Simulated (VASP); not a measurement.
# CsBrClF (P4mm) in VASP: further runs, part 2 of 2

VASP 6.6.1. Earlier steps stand in the parts before.

## Step 3: Relaxation of cell and atoms, PBE

This run uses another cell than the first one, of 31.75 Å³/atom.

Contents of INCAR:

```
ALGO = Normal
EDIFF = 1E-6
EDIFFG = -0.02
ENCUT = 600
GGA = PE
IBRION = 2
ISIF = 3
ISMEAR = 0
LASPH = T
LCHARG = F
LREAL = F
LWAVE = F
NELM = 60
NSW = 80
PREC = Accurate
SIGMA = 0.03
```

Contents of KPOINTS:

```
k-points
0
Gamma
  6 6 4
```

Contents of POSCAR:

```
CsBrClF
1.0
    4.2066451751      0.0000000000      0.0000000000
    0.0000000000      4.2066451751      0.0000000000
    0.0000000000      0.0000000000      7.1770892109
Cs Cl Br F
1 1 1 1
Direct
    0.0000000000      0.0000000000      0.0000000000
    0.5000000000      0.5000000000      0.3371091600
    0.5000000000      0.5000000000      0.6628908400
    0.5000000000      0.5000000000      0.0000000000
```

Potentials or basis: VASP PAW PBE potentials, release 64 (Cs_sv, Cl, Br, F).

On the command line:

```bash
cat potpaw_PBE.64/Cs_sv/POTCAR potpaw_PBE.64/Cl/POTCAR potpaw_PBE.64/Br/POTCAR potpaw_PBE.64/F/POTCAR > POTCAR
mpirun -np 1 vasp_std > vasp.out
```

OUTCAR:

```text
EDIFF = 1E-6
   EDIFFG = -0.02
   ENCUT = 600
   GGA = PE
   IBRION = 2
   ISIF = 3
   ISMEAR = 0
   LASPH = T
   LREAL = F
   NELM = 60
   NSW = 80
   PREC = Accurate

 ion  position               nearest neighbor table
   1  0.000  0.000  0.000-
   2  0.500  0.500  0.337-   3 2.34
   3  0.500  0.500  0.663-   2 2.34
   4  0.500  0.500  0.000-

  LATTYP: Found a simple tetragonal cell.
 ALAT       =     4.2066451751
 C/A-ratio  =     1.7061313498

  Lattice vectors:

 A1 = (   4.2066451751,   0.0000000000,   0.0000000000)
 A2 = (   0.0000000000,   4.2066451751,   0.0000000000)
 A3 = (   0.0000000000,   0.0000000000,   7.1770892109)

Analysis of symmetry for initial positions (statically):
=====================================================================
 Subroutine PRICEL returns:
 Original cell was already a primitive cell.

 Routine SETGRP: Setting up the symmetry group for a
 simple tetragonal supercell.

 Subroutine GETGRP returns: Found  8 space group operations
 (whereof  8 operations were pure point group operations)
 out of a pool of 16 trial point group operations.

The static configuration has the point symmetry C_4v.

Analysis of symmetry for dynamics (positions and initial velocities):
=====================================================================
 Subroutine PRICEL returns:
 Original cell was already a primitive cell.

 Routine SETGRP: Setting up the symmetry group for a
 simple tetragonal supercell.

 Subroutine GETGRP returns: Found  8 space group operations
 (whereof  8 operations were pure point group operations)
 out of a pool of 16 trial point group operations.

The dynamic configuration has the point symmetry C_4v.

 Subroutine INISYM returns: Found  8 space group operations
 (whereof  8 operations are pure point group operations),
 and found     1 'primitive' translations

----------------------------------------------------------------------------------------

                                     Primitive cell

  volume of cell :     127.0048

  direct lattice vectors                    reciprocal lattice vectors
     4.206645175  0.000000000  0.000000000     0.237719123  0.000000000  0.000000000
     0.000000000  4.206645175  0.000000000     0.000000000  0.237719123  0.000000000
     0.000000000  0.000000000  7.177089211     0.000000000  0.000000000  0.139332252

  length of vectors
     4.206645175  4.206645175  7.177089211     0.237719123  0.237719123  0.139332252

  position of ions in fractional coordinates (direct lattice)
     0.000000000  0.000000000  0.000000000
     0.500000000  0.500000000  0.337109160
     0.500000000  0.500000000  0.662890840
     0.500000000  0.500000000  0.000000000

  ion indices of the primitive-cell ions
   primitive index   ion index
                 1           1
                 2           2
                 3           3
                 4           4

----------------------------------------------------------------------------------------

 KPOINTS: k-points

Automatic generation of k-mesh.
[... 58 lines left out ...]
   ISTART =      0    job   : 0-new  1-cont  2-samecut
   ICHARG =      2    charge: 1-file 2-atom 10-const
   ISPIN  =      1    spin polarized calculation?
   LNONCOLLINEAR =      F non collinear calculations
   LSORBIT =      F    spin-orbit coupling
   LASPH  =      T    aspherical Exc in radial PAW
   ENCUT  =  600.0 eV  44.10 Ry    6.64 a.u.   8.40  8.40 14.33*2*pi/ulx,y,z
   NELM   =     60;   NELMIN=  2; NELMDL= -5     # of ELM steps
   EDIFF  = 0.1E-05   stopping-criterion for ELM
   LREAL  =      F    real-space projection
   EDIFFG = -.2E-01   stopping-criterion for IOM
   NSW    =     80    number of steps for IOM
   IBRION =      2    ionic relax: 0-MD 1-quasi-New 2-CG
   NFREE  =      1    steps in history (QN), initial steepest desc. (CG)
   ISIF   =      3    stress and relaxation
   ISYM   =      2    0-nonsym 1-usesym 2-fastsym
   POTIM  = 0.5000    time-step for ionic-motion
   TEBEG  =    0.0;   TEEND  =   0.0 temperature during run
   PSTRESS=    0.0 pullay stress
   NELECT =      30.0000    total number of electrons
   NUPDOWN=      -1.0000    fix difference up-down
   EMIN   =  10.00;   EMAX   =-10.00  energy-range for DOS
   EFERMI =   0.00;   METHOD = LEGACY
   ISMEAR =     0;   SIGMA  =   0.03  broadening in eV -4-tet -1-fermi 0-gaus
   EFERMI_NEDOS =   21; number of points for ismear=-14 and -15
   IALGO  =     38    algorithm
   IMIX   =      4    mixing-type and parameters
     AMIX     =   0.40;   BMIX     =  1.00
     AMIX_MAG =   1.60;   BMIX_MAG =  1.00
  volume/ion in A,a.u.               =      31.75       214.27
  Fermi-wavevector in a.u.,A,eV,Ry     =   1.011988  1.912379 13.933985  1.024119
  Thomas-Fermi vector in A             =   2.145070
   LORBIT       =      0    0 simple, 1 ext, 2 COOP (PROOUT), +10 PAW based schemes
   GGA     = PE    functional components
   LHFCALC =     F    Hartree Fock is set to
   AEXX    =    0.0000 exact exchange contribution
   IVDW    =     0    specifies the selected vdW correction
   LEPSILON=     F    determine dielectric tensor
   LRPA    =     F    only Hartree local field effects (RPA)
 conjugate gradient relaxation of ions
 non-spin polarized calculation
 Gauss-broadening in eV      SIGMA  =   0.03
  energy-cutoff  :      600.00
  volume of cell :      127.00
 maximum number of plane-waves:      4281
 NGX is ok and might be reduce to    36
   NGX = 17   NGY = 17   NGZ = 29

--------------------------------------- Ionic step        1  -------------------------------------------

 number of electron      30.0000008 magnetization

 Free energy of the ion-electron system (eV)
  ---------------------------------------------------
  ext. energy  EPLUGINS =         0.00000000
  ---------------------------------------------------
  free energy    TOTEN  =       -11.65990100 eV

  energy without entropy =      -11.65990100  energy(sigma->0) =      -11.65990100

------------------------ aborting loop because EDIFF is reached ----------------------------------------

  FORCE on cell =-STRESS in cart. coord.  units (eV):
  Direction    XX          YY          ZZ          XY          YZ          ZX
  --------------------------------------------------------------------------------------
  -------------------------------------------------------------------------------------
  Total        1.0932037      1.0932037     -1.6215585      0.0000000      0.0000000      0.0000000
  in kB       13.7908670     13.7908670    -20.4561122      0.0000000      0.0000000      0.0000000
  external PRESSURE =       2.3752073 kB  Pullay stress =       0.0000000 kB
[... 95 lines left out ...]
  FREE ENERGIE OF THE ION-ELECTRON SYSTEM (eV)
  ---------------------------------------------------
  free  energy   TOTEN  =       -11.7322143928 eV

  energy  without entropy=      -11.7322143928  energy(sigma->0) =      -11.73221439

[... ionic steps 4 to 28 ...]

--------------------------------------- Ionic step       29  -------------------------------------------

 number of electron      29.9999997 magnetization

------------------------ aborting loop because EDIFF is reached ----------------------------------------
[... 71 lines left out ...]
--------------------------------------- Ionic step       31  -------------------------------------------

 number of electron      30.0000001 magnetization

 Free energy of the ion-electron system (eV)
  ---------------------------------------------------
  ext. energy  EPLUGINS =         0.00000000
  ---------------------------------------------------
  free energy    TOTEN  =       -11.87763057 eV

  energy without entropy =      -11.87763057  energy(sigma->0) =      -11.87763057

 E-fermi :  -0.9977     XC(G=0):  -7.2773

 val. band max:       -1.1321269714   @ k =   0.5000   0.0000   0.5000
 cond. band min:       1.0975963736   @ k =   0.0000   0.0000   0.5000
 fundamental gap:      2.2297233450
 Fermi energy:        -0.9977481292

 k-point     1 :       0.0000    0.0000    0.0000
  band No.  band energies     occupation
      1     -22.2005      2.00000
      2     -20.7653      2.00000
      3     -16.1538      2.00000
      4     -13.8296      2.00000
      5      -7.6685      2.00000
      6      -7.4778      2.00000
[... 505 lines left out ...]
      6      -7.6879      2.00000
[... 11 lines left out ...]
     18       5.5580      0.00000
     19       6.4809      0.00000

 [... further k-points ...]

------------------------ aborting loop because EDIFF is reached ----------------------------------------

  FORCE on cell =-STRESS in cart. coord.  units (eV):
  Direction    XX          YY          ZZ          XY          YZ          ZX
  --------------------------------------------------------------------------------------
  -------------------------------------------------------------------------------------
  Total        0.0259157      0.0259157     -0.0353979      0.0000000      0.0000000      0.0000000
  in kB        0.3025556      0.3025556     -0.4132561      0.0000000      0.0000000      0.0000000
  external PRESSURE =       0.0639517 kB  Pullay stress =       0.0000000 kB
[... 19 lines left out ...]
  FREE ENERGIE OF THE ION-ELECTRON SYSTEM (eV)
  ---------------------------------------------------
  free  energy   TOTEN  =       -11.8776305662 eV

  energy  without entropy=      -11.8776305662  energy(sigma->0) =      -11.87763057

 reached required accuracy - stopping structural energy minimisation
```

OSZICAR:

```text
N       E                     dE             d eps       ncg     rms          rms(c)
DAV:   1     0.236067177082E+03    0.23607E+03   -0.14769E+04  1140   0.153E+03
DAV:   2     0.626615188250E+01   -0.22980E+03   -0.22486E+03  1647   0.267E+02
DAV:   3    -0.131222622155E+02   -0.19388E+02   -0.19235E+02  1395   0.890E+01
[... 272 lines left out ...]
       N       E                     dE             d eps       ncg     rms          rms(c)
DAV:   1    -0.118775239629E+02    0.65760E-04   -0.65615E-02  1140   0.193E+00    0.716E-02
DAV:   2    -0.118776418997E+02   -0.11794E-03   -0.14953E-03  1245   0.288E-01    0.367E-02
DAV:   3    -0.118776324817E+02    0.94180E-05   -0.20524E-05  1541   0.377E-02    0.234E-02
DAV:   4    -0.118776303307E+02    0.21510E-05   -0.10372E-05  1371   0.275E-02    0.468E-03
DAV:   5    -0.118776305662E+02   -0.23552E-06   -0.17863E-06  1120   0.904E-03
  31 F= -.11877631E+02 E0= -.11877631E+02  d E =-.244677E-03
```

Run time: 17 min. Hardware: 1 thread of Intel Xeon Platinum 8375C at 2.90GHz (Ice Lake), shared host; peak memory 0.36 GiB.

Results:

```
Free energy                           : -11.8776 eV
Relaxed volume                        : 34.31 Å³/atom
Relaxed cell                          : a = 4.311 Å, b = 4.311 Å, c = 7.383 Å, α = 90.00°, β = 90.00°, γ = 90.00°
Space group after relaxing (to 0.1 Å) : P4mm (No. 99)
Energy gained by relaxing             : 54.4 meV/atom
Ionic steps                           : 31
Pressure after relaxing               : 0.0 GPa
Largest force after relaxing          : 0.012 eV/Å
Band gap on the k mesh                : 2.23 eV (least direct gap 2.29 eV)
```

Forces on the atoms (eV/Å):
```
Cs   0.000  0.000 -0.011
Cl   0.000  0.000  0.012
Br   0.000  0.000 -0.008
F    0.000  0.000  0.007
```

Step by step:
```tsv
step	energy change (eV)	largest force (eV/Å)	pressure (GPa)	volume (Å³)
1	0.0000	1.1325	0.24	127.00
2	-0.0687	0.5847	1.37	127.83
3	-0.0723	0.5126	1.12	127.69
4	-0.1131	0.4870	0.52	131.97
5	-0.1534	0.4396	-0.41	141.92
6	-0.1545	0.4325	-0.52	143.53
7	-0.1829	0.2556	-0.31	143.18
8	-0.1912	0.1000	-0.04	142.89
9	-0.1950	0.3219	-0.33	142.40
10	-0.1956	0.2431	-0.26	142.54
11	-0.2025	0.1638	-0.10	140.73
12	-0.2062	0.0973	0.11	138.46
13	-0.2063	0.0967	0.15	138.06
14	-0.2074	0.0869	-0.04	138.31
15	-0.2074	0.0886	-0.02	138.28
16	-0.2089	0.0764	-0.01	138.36
17	-0.2102	0.1597	0.02	138.54
18	-0.2113	0.1427	-0.02	138.64
19	-0.2139	0.0854	-0.12	138.93
20	-0.2146	0.0787	-0.31	139.53
21	-0.2150	0.0614	-0.24	139.31
22	-0.2164	0.0346	-0.14	138.93
23	-0.2168	0.0782	-0.04	138.58
24	-0.2168	0.0717	-0.04	138.61
25	-0.2170	0.0524	-0.06	138.45
26	-0.2172	0.0508	-0.04	137.99
27	-0.2174	0.0487	0.00	137.64
28	-0.2175	0.0572	0.08	137.13
29	-0.2175	0.0551	0.06	137.33
30	-0.2177	0.0263	0.02	137.27
31	-0.2177	0.0120	0.01	137.24
```

Final structure:
```
CELL_PARAMETERS angstrom
4.31126 0.00000 0.00000
0.00000 4.31126 0.00000
0.00000 0.00000 7.38346
ATOMIC_POSITIONS crystal
Cs 0.00000 0.00000 0.03963
Cl 0.50000 0.50000 0.34862
Br 0.50000 0.50000 0.65932
F 0.50000 0.50000 0.95243
```

Caveat: spin-orbit coupling is left out, which moves the levels of the heavy elements. A k mesh can miss the band edges.
